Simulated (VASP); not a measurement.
# LiTc (Pm-3m) in VASP: a series of runs

Runs on LiTc. Level: PBE. Tasks: single point, relaxation of cell and atoms.

Program: VASP 6.6.1. These are calculated values, not measurements. Logs are shortened: lines on timing, memory, paths and dates and some standing lists are left out, and cuts for length are marked.

## 1. The cell of the first run

It takes space group Pm-3m (No. 221, cubic). Conventional cell: a = 2.919 Å, b = 2.919 Å, c = 2.919 Å, α = 90.00°, β = 90.00°, γ = 90.00°. Tc (site symmetry m-3m) has 8 Li at 2.53 Å and 6 Tc at 2.92 Å within 3.3 Å. Li (site symmetry m-3m) has 8 Tc at 2.53 Å and 6 Li at 2.92 Å within 3.3 Å.

## 2. Single point, PBE

Contents of INCAR:

```
ALGO = Normal
EDIFF = 1E-6
ENCUT = 750
GGA = PE
GGA_COMPAT = False
ISIF = 2
ISMEAR = 0
LASPH = True
LCHARG = False
LREAL = False
LWAVE = False
NBANDS = 15
NELM = 120
PREC = Accurate
SIGMA = 0.05
```

Contents of KPOINTS:

```
k-points
0
Gamma
  7 7 7
```

Contents of POSCAR:

```
LiTc
1.0
    2.9188249609      0.0000000000      0.0000000000
    0.0000000000      2.9188249609      0.0000000000
    0.0000000000      0.0000000000      2.9188249609
Tc Li
1 1
Direct
    0.0000000000      0.0000000000      0.0000000000
    0.5000000000      0.5000000000      0.5000000000
```

Potentials or basis: VASP PAW PBE potentials, release 64 (Tc_pv, Li_sv).

On the command line:

```console
$ cat potpaw_PBE.64/Tc_pv/POTCAR potpaw_PBE.64/Li_sv/POTCAR > POTCAR
$ mpirun -np 1 vasp_std > vasp.out
```

OUTCAR:

```text
EDIFF = 1E-6
   ENCUT = 750
   GGA = PE
   ISIF = 2
   ISMEAR = 0
   LASPH = True
   LREAL = False
   NELM = 120
   PREC = Accurate

 ion  position               nearest neighbor table
   1  0.000  0.000  0.000-   2 2.53   2 2.53   2 2.53   2 2.53   2 2.53   2 2.53   2 2.53   2 2.53

   2  0.500  0.500  0.500-   1 2.53   1 2.53   1 2.53   1 2.53   1 2.53   1 2.53   1 2.53   1 2.53

  LATTYP: Found a simple cubic cell.
 ALAT       =     2.9188249609

  Lattice vectors:

 A1 = (   2.9188249609,   0.0000000000,   0.0000000000)
 A2 = (   0.0000000000,   2.9188249609,   0.0000000000)
 A3 = (   0.0000000000,   0.0000000000,   2.9188249609)

Analysis of symmetry for initial positions (statically):
=====================================================================
 Subroutine PRICEL returns:
 Original cell was already a primitive cell.

 Routine SETGRP: Setting up the symmetry group for a
 simple cubic supercell.

 Subroutine GETGRP returns: Found 48 space group operations
 (whereof 48 operations were pure point group operations)
 out of a pool of 48 trial point group operations.

The static configuration has the point symmetry O_h .

Analysis of symmetry for dynamics (positions and initial velocities):
=====================================================================
 Subroutine PRICEL returns:
 Original cell was already a primitive cell.

 Routine SETGRP: Setting up the symmetry group for a
 simple cubic supercell.

 Subroutine GETGRP returns: Found 48 space group operations
 (whereof 48 operations were pure point group operations)
 out of a pool of 48 trial point group operations.

The dynamic configuration has the point symmetry O_h .

 Subroutine INISYM returns: Found 48 space group operations
 (whereof 48 operations are pure point group operations),
 and found     1 'primitive' translations

----------------------------------------------------------------------------------------

                                     Primitive cell

  volume of cell :      24.8670

  direct lattice vectors                    reciprocal lattice vectors
     2.918824961  0.000000000  0.000000000     0.342603621  0.000000000  0.000000000
     0.000000000  2.918824961  0.000000000     0.000000000  0.342603621  0.000000000
     0.000000000  0.000000000  2.918824961     0.000000000  0.000000000  0.342603621

  length of vectors
     2.918824961  2.918824961  2.918824961     0.342603621  0.342603621  0.342603621

  position of ions in fractional coordinates (direct lattice)
     0.000000000  0.000000000  0.000000000
     0.500000000  0.500000000  0.500000000

  ion indices of the primitive-cell ions
   primitive index   ion index
                 1           1
                 2           2

----------------------------------------------------------------------------------------

 KPOINTS: k-points

Automatic generation of k-mesh.
 Grid dimensions read from file:
 generate k-points for:    7    7    7

 Generating k-lattice:

  Cartesian coordinates                     Fractional coordinates (reciprocal lattice)
     0.048943374  0.000000000  0.000000000     0.142857143  0.000000000  0.000000000
     0.000000000  0.048943374  0.000000000     0.000000000  0.142857143  0.000000000
     0.000000000  0.000000000  0.048943374     0.000000000  0.000000000  0.142857143

  Length of vectors
     0.048943374  0.048943374  0.048943374

  Shift w.r.t. Gamma in fractional coordinates (k-lattice)
     0.000000000  0.000000000  0.000000000

 Subroutine IBZKPT returns following result:
 ===========================================

 Found     20 irreducible k-points:

 Following reciprocal coordinates:
            Coordinates               Weight
  0.000000  0.000000  0.000000      1.000000
  0.142857  0.000000  0.000000      6.000000
  0.285714  0.000000  0.000000      6.000000
  0.428571  0.000000  0.000000      6.000000
  0.142857  0.142857  0.000000     12.000000
  0.285714  0.142857  0.000000     24.000000
[... 12 lines left out ...]
  0.428571  0.428571  0.285714     24.000000
  0.428571  0.428571  0.428571      8.000000
   k-points           NKPTS =     20   k-points in BZ     NKDIM =     20   number of bands    NBANDS=     15
   number of dos      NEDOS =    301   number of ions     NIONS =      2
   total plane-waves  NPLWV =  21952
   dimension x,y,z NGX =    28 NGY =   28 NGZ =   28
   dimension x,y,z NGXF=    56 NGYF=   56 NGZF=   56
   ions per type =               1   1
   NGX,Y,Z   is equivalent  to a cutoff of  15.95, 15.95, 15.95 a.u.
   NGXF,Y,Z  is equivalent  to a cutoff of  31.90, 31.90, 31.90 a.u.
 SYSTEM =  unknown system
   PREC   = accura    normal or accurate (medium, high low for compatibility)
   ISTART =      0    job   : 0-new  1-cont  2-samecut
   ICHARG =      2    charge: 1-file 2-atom 10-const
   ISPIN  =      1    spin polarized calculation?
   LNONCOLLINEAR =      F non collinear calculations
   LSORBIT =      F    spin-orbit coupling
   LASPH  =      T    aspherical Exc in radial PAW
   ENCUT  =  750.0 eV  55.12 Ry    7.42 a.u.   6.52  6.52  6.52*2*pi/ulx,y,z
   NELM   =    120;   NELMIN=  2; NELMDL= -5     # of ELM steps
   EDIFF  = 0.1E-05   stopping-criterion for ELM
   LREAL  =      F    real-space projection
   EDIFFG = 0.1E-04   stopping-criterion for IOM
   NSW    =      0    number of steps for IOM
   IBRION =     -1    ionic relax: 0-MD 1-quasi-New 2-CG
   NFREE  =      0    steps in history (QN), initial steepest desc. (CG)
   ISIF   =      2    stress and relaxation
   ISYM   =      2    0-nonsym 1-usesym 2-fastsym
   POTIM  = 0.5000    time-step for ionic-motion
   TEBEG  =    0.0;   TEEND  =   0.0 temperature during run
   PSTRESS=    0.0 pullay stress
   NELECT =      16.0000    total number of electrons
   NUPDOWN=      -1.0000    fix difference up-down
   EMIN   =  10.00;   EMAX   =-10.00  energy-range for DOS
   EFERMI =   0.00;   METHOD = LEGACY
   ISMEAR =     0;   SIGMA  =   0.05  broadening in eV -4-tet -1-fermi 0-gaus
   EFERMI_NEDOS =   21; number of points for ismear=-14 and -15
   IALGO  =     38    algorithm
   IMIX   =      4    mixing-type and parameters
     AMIX     =   0.40;   BMIX     =  1.00
     AMIX_MAG =   1.60;   BMIX_MAG =  1.00
  volume/ion in A,a.u.               =      12.43        83.91
  Fermi-wavevector in a.u.,A,eV,Ry     =   1.413319  2.670785 27.177226  1.997470
  Thomas-Fermi vector in A             =   2.534977
   LORBIT       =      0    0 simple, 1 ext, 2 COOP (PROOUT), +10 PAW based schemes
   GGA     = PE    functional components
   LHFCALC =     F    Hartree Fock is set to
   AEXX    =    0.0000 exact exchange contribution
   IVDW    =     0    specifies the selected vdW correction
   LEPSILON=     F    determine dielectric tensor
   LRPA    =     F    only Hartree local field effects (RPA)
 non-spin polarized calculation
 Gauss-broadening in eV      SIGMA  =   0.05
  energy-cutoff  :      750.00
  volume of cell :       24.87
 maximum number of plane-waves:      1189
 NGX is ok and might be reduce to    28
   NGX = 13   NGY = 13   NGZ = 13

 number of electron      15.9999999 magnetization

 Free energy of the ion-electron system (eV)
  ---------------------------------------------------
  ext. energy  EPLUGINS =         0.00000000
  ---------------------------------------------------
  free energy    TOTEN  =       -10.65247325 eV

  energy without entropy =      -10.64825496  energy(sigma->0) =      -10.65036410

 E-fermi :   8.1814     XC(G=0): -11.8010

 val. band max:        8.1343185359   @ k =   0.2857   0.0000   0.0000
 cond. band min:       8.1886782235   @ k =   0.2857   0.2857   0.1429
 fundamental gap:      0.0543596876
 Fermi energy:         8.1814154608

 k-point     1 :       0.0000    0.0000    0.0000
  band No.  band energies     occupation
      1     -36.2763      2.00000
      2     -30.1912      2.00000
      3     -30.1912      2.00000
      4     -30.1912      2.00000
      5       2.4867      2.00000
      6       5.0371      2.00000
      7       5.0371      2.00000
      8       9.4456      0.00000
      9       9.4456      0.00000
     10       9.4456      0.00000
     11      16.9453      0.00000
     12      16.9453      0.00000
     13      16.9453      0.00000
     14      24.5146      0.00000
     15      24.5146      0.00000

 k-point     2 :       0.1429    0.0000    0.0000
  band No.  band energies     occupation
      1     -36.2761      2.00000
      2     -30.2568      2.00000
      3     -30.1851      2.00000
      4     -30.1851      2.00000
      5       2.8078      2.00000
      6       5.1427      2.00000
      7       5.3416      2.00000
      8       8.9799      0.00000
      9       8.9799      0.00000
     10       9.4804      0.00000
     11      15.8760      0.00000
     12      17.7751      0.00000
     13      17.7751      0.00000
     14      23.2314      0.00000
     15      25.6877      0.00000

 k-point     3 :       0.2857    0.0000    0.0000
  band No.  band energies     occupation
      1     -36.2757      2.00000
      2     -30.4020      2.00000
      3     -30.1715      2.00000
      4     -30.1715      2.00000
      5       3.4021      2.00000
      6       5.3939      2.00000
      7       6.3776      2.00000
      8       8.1343      1.81717
      9       8.1343      1.81717
     10       9.5599      0.00000
     11      13.9752      0.00000
     12      19.7371      0.00000
     13      19.7371      0.00000
     14      21.2620      0.00000
     15      26.5945      0.00000
[... 271 lines left out ...]
 k-point    19 :       0.4286    0.4286    0.2857
  band No.  band energies     occupation
      1     -36.2437      2.00000
      2     -30.4711      2.00000
      3     -30.4706      2.00000
      4     -30.3422      2.00000
      5       4.7908      2.00000
      6       5.4231      2.00000
      7       5.4862      2.00000
      8       8.2857      0.00317
      9      10.1393      0.00000
     10      12.0105      0.00000
     11      13.9516      0.00000
     12      17.2534      0.00000
     13      19.7285      0.00000
     14      20.5157      0.00000
     15      21.8923      0.00000

 k-point    20 :       0.4286    0.4286    0.4286
  band No.  band energies     occupation
      1     -36.2386      2.00000
      2     -30.4580      2.00000
      3     -30.4561      2.00000
      4     -30.4561      2.00000
      5       4.7287      2.00000
      6       4.7785      2.00000
      7       4.7785      2.00000
      8      10.2777      0.00000
      9      10.2777      0.00000
     10      13.6045      0.00000
     11      15.8476      0.00000
     12      15.8476      0.00000
     13      20.0087      0.00000
     14      20.0089      0.00000
     15      20.0089      0.00000

------------------------ aborting loop because EDIFF is reached ----------------------------------------

  FORCE on cell =-STRESS in cart. coord.  units (eV):
  Direction    XX          YY          ZZ          XY          YZ          ZX
  --------------------------------------------------------------------------------------
  -------------------------------------------------------------------------------------
  Total       -0.0255728     -0.0255728     -0.0255728      0.0000000      0.0000000     -0.0000000
  in kB       -1.6476491     -1.6476491     -1.6476491      0.0000000      0.0000000     -0.0000000
  external PRESSURE =      -1.6476491 kB  Pullay stress =       0.0000000 kB

 VOLUME and BASIS-vectors are now :
 -----------------------------------------------------------------------------
  energy-cutoff  :      750.00
  volume of cell :       24.87
      direct lattice vectors                 reciprocal lattice vectors
     2.918824961  0.000000000  0.000000000     0.342603621  0.000000000  0.000000000
     0.000000000  2.918824961  0.000000000     0.000000000  0.342603621  0.000000000
     0.000000000  0.000000000  2.918824961     0.000000000  0.000000000  0.342603621

 POSITION                                       TOTAL-FORCE (eV/Angst)
 -----------------------------------------------------------------------------------
      0.00000      0.00000      0.00000         0.000000      0.000000      0.000000
      1.45941      1.45941      1.45941         0.000000      0.000000      0.000000
 -----------------------------------------------------------------------------------
    total drift:                               -0.000000      0.000000      0.000000

  FREE ENERGIE OF THE ION-ELECTRON SYSTEM (eV)
  ---------------------------------------------------
  free  energy   TOTEN  =       -10.6524732465 eV

  energy  without entropy=      -10.6482549602  energy(sigma->0) =      -10.65036410
```

Run time: 14 s. Hardware: 1 thread of Intel Xeon (Emerald Rapids), shared host; peak memory 0.16 GiB.

What came out:

* Free energy: -10.6525 eV
* Pressure: -0.2 GPa
* Band gap on the k mesh: zero (bands 8 and 9 overlap by 2.48 eV)

Levels at points of the mesh, in eV from the Fermi level:
```
           k point  band 4  band 5  band 6  band 7  band 8  band 9  band 10  band 11  band 12  band 13
(0.00, 0.00, 0.00)  -38.37   -5.69   -3.14   -3.14    1.26    1.26     1.26     8.76     8.76     8.76
```

## 3. Single point, PBE

Contents of INCAR:

```
SYSTEM = LiTc
ALGO = Normal
EDIFF = 1E-6
ENCUT = 750
GGA = PE
GGA_COMPAT = .False.
ISIF = 2
ISMEAR = 0
LASPH = .True.
LCHARG = .False.
LREAL = .False.
LWAVE = .False.
NBANDS = 15
NELM = 120
PREC = Accurate
SIGMA = 0.05
```

Contents of KPOINTS:

```
k-points
0
Gamma
  6 6 6
  0 0 0
```

Contents of POSCAR:

```
LiTc
1.0
    2.9196556280      0.0000000000      0.0000000000
    0.0000000000      2.9196556280      0.0000000000
    0.0000000000      0.0000000000      2.9196556280
Tc Li
1 1
Direct
    0.0000000000      0.0000000000      0.0000000000
    0.5000000000      0.5000000000      0.5000000000
```

Potentials or basis: VASP PAW PBE potentials, release 64 (Tc_pv, Li_sv).

On the command line:

```console
$ cat potpaw_PBE.64/Tc_pv/POTCAR potpaw_PBE.64/Li_sv/POTCAR > POTCAR
$ mpirun -np 1 vasp_std > vasp.out
```

It took 12 s on 1 thread of Intel Xeon 8481C, shared host; peak memory 0.16 GiB.

Results (log left out):

* Free energy: -10.6545 eV
* Pressure: -0.1 GPa
* Band gap on the k mesh: zero (bands 8 and 9 overlap by 2.97 eV)

Levels at points of the mesh, in eV from the Fermi level:
```csv
k point,band 4,band 5,band 6,band 7,band 8,band 9,band 10,band 11,band 12,band 13
"(0.00, 0.00, 0.00)",-38.49,-5.69,-3.21,-3.21,1.18,1.18,1.18,8.79,8.79,8.79
"(0.50, 0.00, 0.00)",-38.46,-4.40,-2.61,-0.74,-0.74,-0.07,1.36,3.84,11.72,15.34
"(0.50, 0.50, 0.00)",-38.43,-3.52,-2.39,-0.20,-0.20,1.22,1.22,2.51,8.37,12.52
"(0.50, 0.50, 0.50)",-38.77,-3.64,-3.64,-3.64,2.62,2.62,7.25,7.25,7.25,11.38
```

## 4. Relaxation of cell and atoms, PBE

Contents of INCAR:

```
PREC     = Accurate       # precision mode
ENCUT    = 750            # plane-wave cutoff, eV
EDIFF    = 1E-7           # SCF threshold, eV
ISMEAR   = 0              # smearing method
SIGMA    = 0.05           # smearing width, eV
LREAL    = False          # projectors in reciprocal space
LASPH    = True           # aspherical terms in the spheres
NELM     = 120            # most SCF steps
ALGO     = Normal         # electronic algorithm
ISIF     = 3              # what is computed and relaxed
LWAVE    = False          # write WAVECAR
LCHARG   = False          # write CHGCAR
GGA      = PE             # functional
IBRION   = 2              # ionic algorithm
NSW      = 50             # ionic steps
EDIFFG   = -0.01          # ionic threshold
GGA_COMPAT= False        
NELMIN   = 4
```

Contents of KPOINTS:

```
Automatic mesh
0
Gamma
  7 7 7
```

POSCAR is that of step 3.

On the command line:

```console
$ cat potpaw_PBE.64/Tc_pv/POTCAR potpaw_PBE.64/Li_sv/POTCAR > POTCAR
$ mpirun -np 1 vasp_std > vasp.out
```

Run time: 16 s. Hardware: 1 thread of Intel Xeon 8481C, shared host; peak memory 0.17 GiB.

Results (log left out):

```yaml
Free_energy: -10.6525 eV
Relaxed_volume: 12.41 Å³/atom
Relaxed_cell: a = 2.917 Å, b = 2.917 Å, c = 2.917 Å, α = 90.00°, β = 90.00°, γ = 90.00°
Space_group_after_relaxing_to_0.1_Å: Pm-3m (No. 221)
Energy_gained_by_relaxing: 0.0 meV/atom
Ionic_steps: 2
Pressure_after_relaxing: 0.1 GPa
Band_gap_on_the_k_mesh: zero (bands 8 and 9 overlap by 2.48 eV)
```

Final structure:
```yaml
crystal:
  lattice:
    - [2.91677, 0.00000, 0.00000]
    - [0.00000, 2.91677, 0.00000]
    - [0.00000, 0.00000, 2.91677]
  atoms:
    - { symbol: Tc, position: [0.00000, 0.00000, 0.00000] }
    - { symbol: Li, position: [0.50000, 0.50000, 0.50000] }
```

Levels at points of the mesh, in eV from the Fermi level:
```csv
k point,band 5,band 6,band 7,band 8,band 9,band 10,band 11,band 12
"(0.00, 0.00, 0.00)",-5.70,-3.15,-3.15,1.27,1.27,1.27,8.77,8.77
```

## 5. Summary

```tsv
task	cell	k mesh	gap on the mesh (eV)	pressure (GPa)
single point	a = 2.919 Å, 2 atoms	7 × 7 × 7	none	-0.2
single point	a = 2.920 Å, 2 atoms	6 × 6 × 6	none	-0.1
relaxation of cell and atoms	relaxed from a = 2.920 Å, 2 atoms	7 × 7 × 7	none	0.1
```

Alike in all rows: level PBE; potentials or basis VASP PAW PBE potentials, release 64 (Tc_pv, Li_sv); no spin polarisation; cutoff (eV) 750; smearing gaussian 0.05 eV.

Absolute energies hang on the potentials; compare differences alone.

The gap in the log of VASP goes by the Fermi energy; the results here count the filled bands.